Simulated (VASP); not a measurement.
All values below come from r2SCAN meta-GGA, VASP's PBE PAW potentials (set 64) (plane waves; VASP 6.6.1).

Input for VASP

**INCAR**
```
SYSTEM = MgSe
PREC = Accurate
ENCUT = 520
EDIFF = 1E-7
NELM = 100
ALGO = Normal
LREAL = .FALSE.
LASPH = .TRUE.
ISMEAR = 0
SIGMA = 0.05
METAGGA = R2SCAN
LMIXTAU = .TRUE.
LMAXMIX = 4
LWAVE = .FALSE.
LCHARG = .FALSE.
ISIF = 2
```

File POSCAR:
```
MgSe
1
    0.0000000000     2.7049515954     2.7049515954
    2.7049515954     0.0000000000     2.7049515954
    2.7049515954     2.7049515954     0.0000000000
Mg Se
1 1
Direct
  0.0000000000   1.0000000000   0.0000000000
  0.5000000000   0.5000000000   0.5000000000
```

KPOINTS:
```
Automatic mesh
0
Gamma
8 8 8
0 0 0
```

POTCAR, in this order: Mg Se (PBE.64 set). Program: vasp_std.

The resulting files:

### OUTCAR
```
 ion  position               nearest neighbor table
   1  0.000  0.000  0.000-   2 2.70   2 2.70   2 2.70   2 2.70   2 2.70   2 2.70
   2  0.500  0.500  0.500-   1 2.70   1 2.70   1 2.70   1 2.70   1 2.70   1 2.70
  LATTYP: Found a face centered cubic cell.
 ALAT       =     5.4099031908
 Subroutine PRICEL returns:
 Original cell was already a primitive cell.
 Subroutine GETGRP returns: Found 48 space group operations
The static configuration has the point symmetry O_h .
The dynamic configuration has the point symmetry O_h .
 Subroutine INISYM returns: Found 48 space group operations
 Subroutine IBZKPT returns following result:
 Found     29 irreducible k-points:

 Following reciprocal coordinates:
            Coordinates               Weight
  0.000000  0.000000  0.000000      1.000000
  0.125000  0.000000  0.000000      8.000000
  0.250000  0.000000  0.000000      8.000000
  0.375000  0.000000  0.000000      8.000000
  0.500000  0.000000  0.000000      4.000000
  0.125000  0.125000  0.000000      6.000000
  0.250000  0.125000  0.000000     24.000000
  0.375000  0.125000  0.000000     24.000000
  0.500000  0.125000  0.000000     24.000000
...
```

**OSZICAR**
```
       N       E                     dE             d eps       ncg     rms          rms(c)
DAV:   1     0.100606102975E+02    0.10061E+02   -0.37765E+03   496   0.839E+02
DAV:   2    -0.216232579405E+02   -0.31684E+02   -0.30001E+02   592   0.105E+02
DAV:   3    -0.226902815339E+02   -0.10670E+01   -0.10670E+01   584   0.262E+01
DAV:   4    -0.226933536477E+02   -0.30721E-02   -0.30721E-02   728   0.159E+00
DAV:   5    -0.226933555459E+02   -0.18982E-05   -0.18982E-05   584   0.358E-02    0.346E+00
DAV:   6    -0.213316217825E+02    0.13617E+01   -0.97872E-01   544   0.692E+00    0.258E+00
DAV:   7    -0.211469270122E+02    0.18469E+00   -0.43566E-01   464   0.372E+00    0.775E-01
DAV:   8    -0.213199867142E+02   -0.17306E+00   -0.25631E-01   536   0.411E+00    0.666E-01
DAV:   9    -0.213209670269E+02   -0.98031E-03   -0.44156E-02   496   0.209E+00    0.156E-01
DAV:  10    -0.213297602527E+02   -0.87932E-02   -0.56833E-04   624   0.300E-01    0.153E-01
DAV:  11    -0.213195918400E+02    0.10168E-01   -0.83055E-04   496   0.355E-01    0.165E-01
DAV:  12    -0.213712768471E+02   -0.51685E-01   -0.31144E-02   480   0.173E+00    0.771E-02
DAV:  13    -0.213718762585E+02   -0.59941E-03   -0.94828E-04   632   0.378E-01    0.461E-02
DAV:  14    -0.213719387487E+02   -0.62490E-04   -0.14121E-05   544   0.400E-02    0.461E-02
DAV:  15    -0.213720457952E+02   -0.10705E-03   -0.13374E-04   480   0.180E-01    0.787E-03
DAV:  16    -0.213720542989E+02   -0.85036E-05   -0.83328E-05   464   0.794E-02    0.212E-02
DAV:  17    -0.213720702204E+02   -0.15922E-04   -0.33189E-05   480   0.700E-02    0.506E-03
DAV:  18    -0.213720738210E+02   -0.36006E-05   -0.35851E-06   488   0.317E-02    0.115E-03
DAV:  19    -0.213720757285E+02   -0.19076E-05   -0.67287E-07   600   0.682E-03    0.100E-03
DAV:  20    -0.213720752831E+02    0.44549E-06   -0.65683E-08   320   0.350E-03    0.500E-04
DAV:  21    -0.213720752259E+02    0.57170E-07   -0.45944E-08   288   0.318E-03
   1 F= -.21372075E+02 E0= -.21372075E+02  d E =-.437187E-13
```

File OUTCAR:
```
------------------------ aborting loop because EDIFF is reached ----------------------------------------
  FORCE on cell =-STRESS in cart. coord.  units (eV):
  Direction    XX          YY          ZZ          XY          YZ          ZX
  --------------------------------------------------------------------------------------
  Total        0.5289346      0.5289346      0.5289346      0.0000000      0.0000000      0.0000000
  in kB       21.4093810     21.4093810     21.4093810      0.0000000      0.0000000      0.0000000
  external PRESSURE =      21.4093810 kB  Pullay stress =       0.0000000 kB
  volume of cell :       39.58
      direct lattice vectors                 reciprocal lattice vectors
     0.000000000  2.704951595  2.704951595    -0.184846191  0.184846191  0.184846191
     2.704951595  0.000000000  2.704951595     0.184846191 -0.184846191  0.184846191
     2.704951595  2.704951595  0.000000000     0.184846191  0.184846191 -0.184846191
 POSITION                                       TOTAL-FORCE (eV/Angst)
 -----------------------------------------------------------------------------------
      0.00000      0.00000      0.00000        -0.000000     -0.000000     -0.000000
      2.70495      2.70495      2.70495         0.000000      0.000000      0.000000
 -----------------------------------------------------------------------------------
    total drift:                                0.000000      0.000000      0.000000
  FREE ENERGIE OF THE ION-ELECTRON SYSTEM (eV)
  ---------------------------------------------------
  free  energy   TOTEN  =       -21.3720752259 eV

  energy  without entropy=      -21.3720752259  energy(sigma->0) =      -21.37207523
```
(Selected blocks of OUTCAR.)

**OUTCAR**
```
 val. band max:        3.1630189424   @ k =   0.0000   0.0000   0.0000

 cond. band min:       5.6633742379   @ k =   0.5000   0.5000   0.0000


 Fermi energy:         3.3978218963

 k-point     1 :       0.0000    0.0000    0.0000
  band No.  band energies     occupation
      1     -10.3580      2.00000
      2       3.1630      2.00000
      3       3.1630      2.00000
      4       3.1630      2.00000
      5       6.8266      0.00000
      6      11.1775      0.00000
      7      11.1775      0.00000
      8      11.1775      0.00000

 k-point     2 :       0.1250    0.0000    0.0000
  band No.  band energies     occupation
      1     -10.2147      2.00000
      2       1.9963      2.00000
      3       3.0530      2.00000
      4       3.0530      2.00000
      5       7.7088      0.00000
      6      10.9279      0.00000
      7      11.4298      0.00000
      8      11.4298      0.00000

 k-point     3 :       0.2500    0.0000    0.0000
  band No.  band energies     occupation
      1      -9.8298      2.00000
      2       0.1246      2.00000
      3       2.8140      2.00000
      4       2.8140      2.00000
      5       8.1262      0.00000
      6      10.9007      0.00000
      7      10.9007      0.00000
      8      11.8753      0.00000

 k-point     4 :       0.3750    0.0000    0.0000
  band No.  band energies     occupation
      1      -9.3676      2.00000
      2      -1.3609      2.00000
      3       2.6045      2.00000
      4       2.6045      2.00000
      5       7.8520      0.00000
      6      10.1667      0.00000
      7      10.1667      0.00000
      8      13.0959      0.00000

 k-point     5 :       0.5000    0.0000    0.0000
  band No.  band energies     occupation
      1      -9.1425      2.00000
      2      -1.9423      2.00000
      3       2.5246      2.00000
      4       2.5246      2.00000
      5       7.7179      0.00000
      6       9.9033      0.00000
      7       9.9033      0.00000
...
```

The compound is MgSe in the rock salt structure. This cell is one point of a volume scan, at 0.97 of the reference volume.
